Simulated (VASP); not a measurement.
These are PBE GGA, VASP's PBE PAW potentials (set 64) (plane waves; VASP) values and carry that method's errors.

The input files of a VASP run:

### POSCAR
```
Ga27As26
1
   -0.0000000000     8.6408795073     8.6408795073
    8.6408795073    -0.0000000000     8.6408795073
    8.6408795073     8.6408795073    -0.0000000000
Ga As
27 26
Direct
  0.0000000000   0.0000000000   0.0000000000
  0.0000000000   0.0000000000   0.3333330000
  0.0000000000   0.0000000000   0.6666670000
  0.0000000000   0.3333330000   0.0000000000
  0.0000000000   0.3333330000   0.3333330000
  0.0000000000   0.3333330000   0.6666670000
  0.0000000000   0.6666670000   0.0000000000
  0.0000000000   0.6666670000   0.3333330000
  0.0000000000   0.6666670000   0.6666670000
  0.3333330000   0.0000000000   0.0000000000
  0.3333330000   0.0000000000   0.3333330000
  0.3333330000   0.0000000000   0.6666670000
  0.3333330000   0.3333330000   0.0000000000
  0.3368200000   0.3295880000   0.3319890000
  0.3316050000   0.3373960000   0.6650490000
  0.3333330000   0.6666670000   0.0000000000
  0.3343640000   0.6654080000   0.3365720000
  0.3333330000   0.6666670000   0.6666670000
  0.6666670000   0.0000000000   0.0000000000
  0.6666670000   0.0000000000   0.3333330000
  0.6666670000   0.0000000000   0.6666670000
  0.6666670000   0.3333330000   0.0000000000
  0.6677150000   0.3333540000   0.3316590000
  0.6666670000   0.3333330000   0.6666670000
  0.6666670000   0.6666670000   0.0000000000
  0.6666670000   0.6666670000   0.3333330000
  0.6666670000   0.6666670000   0.6666670000
  0.0833330000   0.0833330000   0.0833330000
  0.0833330000   0.0833330000   0.4166670000
  0.0833330000   0.0833330000   0.7500000000
  0.0833330000   0.4166670000   0.0833330000
  0.0833330000   0.4166670000   0.4166670000
  0.0833330000   0.4166670000   0.7500000000
  0.0833330000   0.7500000000   0.0833330000
  0.0833330000   0.7500000000   0.4166670000
  0.0833330000   0.7500000000   0.7500000000
  0.4166670000   0.0833330000   0.0833330000
  0.4166670000   0.0833330000   0.4166670000
  0.4166670000   0.0833330000   0.7500000000
  0.4166670000   0.4166670000   0.0833330000
  0.4166670000   0.4166670000   0.7500000000
  0.4166670000   0.7500000000   0.0833330000
  0.4166670000   0.7500000000   0.4166670000
  0.4166670000   0.7500000000   0.7500000000
  0.7500000000   0.0833330000   0.0833330000
  0.7500000000   0.0833330000   0.4166670000
  0.7500000000   0.0833330000   0.7500000000
  0.7500000000   0.4166670000   0.0833330000
  0.7500000000   0.4166670000   0.4166670000
  0.7500000000   0.4166670000   0.7500000000
  0.7500000000   0.7500000000   0.0833330000
  0.7500000000   0.7500000000   0.4166670000
  0.7500000000   0.7500000000   0.7500000000
```

KPOINTS:
```
Automatic
0
G
  1 1 1
```

INCAR:
```
SYSTEM = Ga27As26
PREC = Normal; ENCUT = 400; LREAL = Auto
LASPH = .True.; ISYM = 0; NELECT = 212.0
EDIFF = 1E-5; NELM = 100; NELMIN = 4
ALGO = Fast; LMAXMIX = 4
ISMEAR = 0; SIGMA = 0.05
GGA = PE
IBRION = 2; NSW = 60; ISIF = 2
EDIFFG = -0.03
LWAVE = .False.; LCHARG = .False.
```

POTCAR, in this order: Ga As (PBE.64 set). Program: vasp_gam.

What VASP printed:

### OSZICAR
```
       N       E                     dE             d eps       ncg     rms          rms(c)
DAV:   1     0.125531422978E+04    0.12553E+04   -0.76611E+04   268   0.111E+03
DAV:   2    -0.555971960555E+02   -0.13109E+04   -0.12514E+04   346   0.200E+02
DAV:   3    -0.202373816472E+03   -0.14678E+03   -0.14375E+03   320   0.702E+01
DAV:   4    -0.207326462808E+03   -0.49526E+01   -0.48742E+01   328   0.129E+01
DAV:   5    -0.207472813385E+03   -0.14635E+00   -0.14569E+00   336   0.214E+00    0.195E+01
RMM:   6    -0.201670611403E+03    0.58022E+01   -0.86680E+00   268   0.435E+00    0.114E+01
RMM:   7    -0.201045043043E+03    0.62557E+00   -0.12369E+01   273   0.496E+00    0.299E+00
RMM:   8    -0.201002758195E+03    0.42285E-01   -0.25079E+00   268   0.278E+00    0.128E+00
RMM:   9    -0.200892576251E+03    0.11018E+00   -0.28027E-01   268   0.987E-01    0.251E-01
RMM:  10    -0.200911169248E+03   -0.18593E-01   -0.14984E-01   272   0.526E-01    0.376E-01
RMM:  11    -0.200903917675E+03    0.72516E-02   -0.29927E-02   268   0.318E-01    0.634E-02
RMM:  12    -0.200904609228E+03   -0.69155E-03   -0.72630E-03   277   0.130E-01    0.508E-02
RMM:  13    -0.200904729428E+03   -0.12020E-03   -0.10243E-03   280   0.516E-02    0.466E-02
RMM:  14    -0.200904625487E+03    0.10394E-03   -0.32491E-04   280   0.276E-02    0.125E-02
RMM:  15    -0.200904634599E+03   -0.91120E-05   -0.17717E-04   281   0.173E-02    0.647E-03
RMM:  16    -0.200904632373E+03    0.22263E-05   -0.16759E-05   169   0.778E-03
   1 F= -.20090463E+03 E0= -.20090463E+03  d E =-.200905E+03
       N       E                     dE             d eps       ncg     rms          rms(c)
DAV:   1    -0.201005436919E+03   -0.10080E+00   -0.17731E+00   296   0.267E+00    0.519E-01
RMM:   2    -0.201013458419E+03   -0.80215E-02   -0.13422E-01   268   0.709E-01    0.179E-01
RMM:   3    -0.201014274868E+03   -0.81645E-03   -0.21855E-02   280   0.276E-01    0.978E-02
RMM:   4    -0.201014358663E+03   -0.83795E-04   -0.36857E-03   281   0.110E-01    0.470E-02
RMM:   5    -0.201014420172E+03   -0.61509E-04   -0.75365E-04   283   0.518E-02    0.194E-02
RMM:   6    -0.201014440960E+03   -0.20788E-04   -0.18299E-04   285   0.237E-02    0.821E-03
RMM:   7    -0.201014445082E+03   -0.41219E-05   -0.31750E-05   184   0.106E-02
   2 F= -.20101445E+03 E0= -.20101445E+03  d E =-.109813E+00
       N       E                     dE             d eps       ncg     rms          rms(c)
DAV:   1    -0.201027527030E+03   -0.13086E-01   -0.36809E-01   304   0.122E+00    0.237E-01
RMM:   2    -0.201029150463E+03   -0.16234E-02   -0.27465E-02   268   0.323E-01    0.814E-02
RMM:   3    -0.201029301936E+03   -0.15147E-03   -0.43913E-03   279   0.126E-01    0.436E-02
RMM:   4    -0.201029321746E+03   -0.19809E-04   -0.80172E-04   278   0.505E-02    0.203E-02
RMM:   5    -0.201029337355E+03   -0.15609E-04   -0.17316E-04   275   0.241E-02    0.946E-03
RMM:   6    -0.201029341279E+03   -0.39235E-05   -0.32040E-05   193   0.106E-02
   3 F= -.20102934E+03 E0= -.20102934E+03  d E =-.124709E+00
       N       E                     dE             d eps       ncg     rms          rms(c)
DAV:   1    -0.201029716638E+03   -0.37928E-03   -0.13664E-02   328   0.235E-01    0.462E-02
RMM:   2    -0.201029779716E+03   -0.63078E-04   -0.10410E-03   268   0.626E-02    0.159E-02
RMM:   3    -0.201029787726E+03   -0.80095E-05   -0.17444E-04   273   0.249E-02    0.851E-03
RMM:   4    -0.201029789151E+03   -0.14256E-05   -0.27719E-05   180   0.985E-03
   4 F= -.20102979E+03 E0= -.20102979E+03  d E =-.125157E+00
       N       E                     dE             d eps       ncg     rms          rms(c)
DAV:   1    -0.201041900221E+03   -0.12112E-01   -0.22890E-01   296   0.925E-01    0.162E-01
RMM:   2    -0.201043040915E+03   -0.11407E-02   -0.14186E-02   268   0.232E-01    0.548E-02
RMM:   3    -0.201043221869E+03   -0.18095E-03   -0.22238E-03   280   0.920E-02    0.344E-02
RMM:   4    -0.201043231383E+03   -0.95139E-05   -0.33358E-04   270   0.368E-02    0.145E-02
RMM:   5    -0.201043240726E+03   -0.93431E-05   -0.80475E-05   253   0.176E-02
   5 F= -.20104324E+03 E0= -.20104324E+03  d E =-.134516E-01
       N       E                     dE             d eps       ncg     rms          rms(c)
DAV:   1    -0.201046610147E+03   -0.33788E-02   -0.15505E+00   296   0.241E+00    0.425E-01
RMM:   2    -0.201054370464E+03   -0.77603E-02   -0.96855E-02   268   0.608E-01    0.143E-01
RMM:   3    -0.201055590017E+03   -0.12196E-02   -0.15275E-02   280   0.242E-01    0.899E-02
RMM:   4    -0.201055641910E+03   -0.51893E-04   -0.23082E-03   270   0.968E-02    0.378E-02
RMM:   5    -0.201055700743E+03   -0.58833E-04   -0.57073E-04   284   0.466E-02    0.167E-02
RMM:   6    -0.201055708128E+03   -0.73846E-05   -0.12917E-04   265   0.216E-02    0.622E-03
RMM:   7    -0.201055711910E+03   -0.37820E-05   -0.31827E-05   185   0.109E-02
   6 F= -.20105571E+03 E0= -.20105571E+03  d E =-.259228E-01
       N       E                     dE             d eps       ncg     rms          rms(c)
DAV:   1    -0.201062240262E+03   -0.65321E-02   -0.39895E-01   280   0.124E+00    0.182E-01
RMM:   2    -0.201064050442E+03   -0.18102E-02   -0.22721E-02   268   0.287E-01    0.649E-02
RMM:   3    -0.201064427827E+03   -0.37739E-03   -0.39087E-03   284   0.116E-01    0.455E-02
RMM:   4    -0.201064453755E+03   -0.25929E-04   -0.58193E-04   270   0.472E-02    0.147E-02
RMM:   5    -0.201064472837E+03   -0.19082E-04   -0.15173E-04   266   0.223E-02    0.825E-03
RMM:   6    -0.201064474031E+03   -0.11940E-05   -0.30443E-05   185   0.101E-02
   7 F= -.20106447E+03 E0= -.20106447E+03  d E =-.876212E-02
       N       E                     dE             d eps       ncg     rms          rms(c)
DAV:   1    -0.201064990423E+03   -0.51759E-03   -0.49434E-02   312   0.435E-01    0.646E-02
RMM:   2    -0.201065217057E+03   -0.22663E-03   -0.27912E-03   268   0.100E-01    0.229E-02
RMM:   3    -0.201065264407E+03   -0.47350E-04   -0.47102E-04   285   0.409E-02    0.162E-02
RMM:   4    -0.201065269713E+03   -0.53053E-05   -0.74563E-05   237   0.167E-02
   8 F= -.20106527E+03 E0= -.20106527E+03  d E =-.955780E-02
       N       E                     dE             d eps       ncg     rms          rms(c)
DAV:   1    -0.201067968911E+03   -0.27045E-02   -0.16789E-01   274   0.813E-01    0.142E-01
RMM:   2    -0.201068848413E+03   -0.87950E-03   -0.10662E-02   268   0.200E-01    0.469E-02
RMM:   3    -0.201069000537E+03   -0.15212E-03   -0.16702E-03   277   0.815E-02    0.293E-02
RMM:   4    -0.201069007885E+03   -0.73482E-05   -0.26697E-04   274   0.327E-02    0.120E-02
RMM:   5    -0.201069013057E+03   -0.51718E-05   -0.52665E-05   208   0.148E-02
   9 F= -.20106901E+03 E0= -.20106901E+03  d E =-.374334E-02
```

### OUTCAR
```
------------------------ aborting loop because EDIFF is reached ----------------------------------------
  FORCE on cell =-STRESS in cart. coord.  units (eV):
  Direction    XX          YY          ZZ          XY          YZ          ZX
  --------------------------------------------------------------------------------------
  Total       28.2302408     28.1711137     28.1804201     -0.0070411      0.0489130      0.0160688
  in kB       35.0526875     34.9792712     34.9908266     -0.0087427      0.0607339      0.0199522
  external PRESSURE =      35.0075951 kB  Pullay stress =       0.0000000 kB
  volume of cell :     1290.34
      direct lattice vectors                 reciprocal lattice vectors
     0.000000000  8.640879507  8.640879507    -0.057864480  0.057864480  0.057864480
     8.640879507  0.000000000  8.640879507     0.057864480 -0.057864480  0.057864480
     8.640879507  8.640879507  0.000000000     0.057864480  0.057864480 -0.057864480
  FREE ENERGIE OF THE ION-ELECTRON SYSTEM (eV)
  ---------------------------------------------------
  free  energy   TOTEN  =      -201.0690130570 eV

  energy  without entropy=     -201.0690130570  energy(sigma->0) =     -201.06901306

 reached required accuracy - stopping structural energy minimisation
```
(Selected blocks of OUTCAR.)

**CONTCAR**
```
Ga27As26
   1.00000000000000
     0.0000000000000000    8.6408795072999993    8.6408795072999993
     8.6408795072999993    0.0000000000000000    8.6408795072999993
     8.6408795072999993    8.6408795072999993    0.0000000000000000
  Ga              As
    27    26
Direct
     0.9996770082664992    0.9995556981141572    0.9995667252118068
     0.0020067460129109    0.0019419236853877    0.3313457565773152
     0.9995910272890989    0.9995655238238915    0.6679724515813014
     0.0021305545376669    0.3312880522418907    0.0019950380201994
     0.0019786245823942    0.3314710116026718    0.3314942115952347
     0.9997179136883839    0.3313375597311898    0.6677938503548585
     0.9996092697791186    0.6679590526682748    0.9995678319226022
     0.0000393217874391    0.6676932958261224    0.3313419474564712
     0.9992331710730240    0.6680321396574012    0.6678891392883367
     0.3315723204104434    0.0018719939681186    0.0016385081582048
     0.3312882984960288    0.0019916471221299    0.3312697691371955
     0.3313642581634256    0.9996995808246758    0.6680529261282649
     0.3313529590744028    0.3312500697360822    0.0019301135971031
     0.3303183090786700    0.3296216966523217    0.3299097345518102
     0.3303321273192443    0.3312100743738405    0.6747330975679434
     0.3313202280829783    0.6679107098325809    0.9999170718588691
     0.3306366048106115    0.6749124740002785    0.3309758305178511
     0.3314754601679639    0.6679907234419953    0.6681220315749085
     0.6679969714967223    0.9995542056922295    0.9995176098727397
     0.6682354315191394    0.9991510486255435    0.3313546961495593
     0.6675792506186045    0.9998542275808164    0.6678521006664875
     0.6681368409170366    0.3313236535185796    0.9992341987553132
     0.6764389302763871    0.3301345381226599    0.3299215902672981
     0.6678363819828713    0.3313181989728363    0.6677788018331898
     0.6677015766211134    0.6680242083307854    0.9995621677320594
     0.6680316105151318    0.6678158188654281    0.3313724752255476
     0.6666977999617875    0.6666687754154420    0.6666879032193441
     0.0832057015633969    0.0829332838232177    0.0830504324402243
     0.0829731908282231    0.0831355929372918    0.4175055801668516
     0.0828272113520083    0.0828569520850010    0.7505367927993607
     0.0830424164529832    0.4174941406628939    0.0831603574344034
     0.0833866954706481    0.4169017780524600    0.4169828840699689
     0.0830174934461954    0.4171796609688788    0.7494820639631328
     0.0828370810493238    0.7505299369119252    0.0828536445081032
     0.0833321674221639    0.7493939769933401    0.4170810534166267
     0.0828265595938614    0.7505139642898989    0.7505155778902068
     0.4175169446560015    0.0830167876910825    0.0829351132404325
     0.4172997970074974    0.0825682961003364    0.4171651976865204
     0.4168459353470597    0.0837272558225418    0.7492750665675769
     0.4172440137230330    0.4170048268089892    0.0828467388284208
     0.4169649093782214    0.4171693938878232    0.7494787490382645
     0.4169437187468593    0.7493606055976135    0.0835320532316093
     0.4171334068208138    0.7494830615240249    0.4171947224784215
     0.4165634345632327    0.7501556728477828    0.7503818052853403
     0.7506266061674944    0.0827668721766555    0.0827768814848223
     0.7495792295314277    0.0830051755433982    0.4170547950785757
     0.7505018418554685    0.0827987966565309    0.7504946902147556
     0.7496513773405181    0.4171546974291283    0.0827427648875684
     0.7496483778706021    0.4169808184140217    0.4169367193275482
     0.7502068899300004    0.4165525774032733    0.7497490233718069
     0.7505289931620023    0.7505040234876286    0.0827762056793881
     0.7504910999527157    0.7497087062861776    0.4165427967698706
     0.7496769102391545    0.7503682431707489    0.7500867113183821
```

File OUTCAR:
```
 val. band max:        2.5987136359   @ k =   0.0000   0.0000   0.0000

 cond. band min:       3.2669723367   @ k =   0.0000   0.0000   0.0000


 Fermi energy:         2.8481842173

 k-point     1 :       0.0000    0.0000    0.0000
  band No.  band energies     occupation
      1     -10.0221      2.00000
      2      -9.0927      2.00000
      3      -9.0905      2.00000
      4      -9.0890      2.00000
      5      -9.0617      2.00000
      6      -9.0603      2.00000
      7      -9.0580      2.00000
      8      -9.0482      2.00000
      9      -8.8824      2.00000
     10      -8.6990      2.00000
     11      -8.6983      2.00000
     12      -8.6944      2.00000
     13      -8.6932      2.00000
     14      -8.6930      2.00000
     15      -8.4487      2.00000
     16      -8.1138      2.00000
     17      -8.1118      2.00000
     18      -8.1103      2.00000
     19      -8.0679      2.00000
     20      -8.0670      2.00000
     21      -8.0668      2.00000
     22      -8.0216      2.00000
     23      -8.0196      2.00000
     24      -8.0116      2.00000
     25      -8.0114      2.00000
     26      -8.0111      2.00000
     27      -4.2483      2.00000
     28      -3.9926      2.00000
     29      -3.9923      2.00000
     30      -3.9850      2.00000
     31      -3.9842      2.00000
     32      -3.9836      2.00000
     33      -3.9713      2.00000
     34      -3.9696      2.00000
     35      -3.9688      2.00000
     36      -3.8507      2.00000
     37      -3.8502      2.00000
     38      -3.8497      2.00000
     39      -3.4751      2.00000
     40      -3.0158      2.00000
     41      -3.0152      2.00000
     42      -2.9850      2.00000
     43      -2.9838      2.00000
     44      -2.9831      2.00000
     45      -2.9684      2.00000
     46      -2.9501      2.00000
     47      -2.9493      2.00000
     48      -2.9474      2.00000
     49      -2.9204      2.00000
     50      -2.7473      2.00000
     51      -2.7442      2.00000
...
```

The cell is charged, with a uniform compensating background. The supercell is sampled at Γ alone, which is coarse: total energies, pressure and levels can be off, energies of defects by several tenths of an eV.

The cell is a supercell of zinc-blende GaAs with one As vacancy, charge -1. The four Ga atoms around the vacancy relax outward almost symmetrically, and the highest filled level is a single one below three nearly degenerate empty ones. The added electrons thus probably sit in a conduction-band state of the host and not in the vacancy's own levels, so a distorted structure with a lower energy may exist. The run is not spin-polarised, so no state with unpaired spins was tried.
